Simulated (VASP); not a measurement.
# NiS2: single point with PBE+D3(BJ)

NiS2, a slab with vacuum:

```
Ni S
1.0
     3.48668    0.00000    0.00000
    -1.74334    3.01955    0.00000
     0.00000    0.00000   17.64681
Ni S
1 2
Direct
  0.00000 0.00000 0.28750
  0.33333 0.66667 0.34832
  0.33333 0.66667 0.22667
```

The cell was built by a generator and needn't be a form met in nature.

The cell isn't the ideal one: the clean substrate in the cell of the map.

```json
{
 "Program": "VASP 6.6.1",
 "Task": "single point",
 "Functional": "PBE",
 "Dispersion": "D3(BJ)",
 "Potentials or basis": "VASP PAW PBE potentials, release 64 (Ni, S)",
 "Cutoff": "520 eV",
 "k mesh": "9 × 9 × 1",
 "Occupations": "gaussian, width 0.1 eV",
 "Spin": "no spin polarisation",
 "Dipole correction": "yes",
 "Further INCAR settings": "ALGO = Normal; EDIFF = 1e-07; NBANDS = 18"
}
```

| Item | Value |
| --- | --- |
| Largest force | 0.139 eV/Å |
| Band gap on the k mesh | none (metal or under the smearing width) |
| Dispersion energy per atom | -0.222 eV |

Forces in eV/Å, atoms in the order of the input:
```
Ni   0.000  0.000  0.000
S    0.000  0.000 -0.139
S    0.000  0.000  0.139
```

Levels at points of the mesh, in eV from the Fermi level:
```csv
k point,band 9,band 10,band 11,band 12,band 13,band 14
"(0.00, 0.00, 0.00)",0.03,0.03,0.04,0.18,0.18,2.39
```

Run time: 78 s on 1 thread of Intel(R) Xeon(R) Platinum 8488C (Sapphire Rapids) (shared host), peak memory 0.3 GiB.

Caveat: the run has no spin polarisation. Spin polarisation is off, so any magnetic state and its effect on volume and gap are missing.
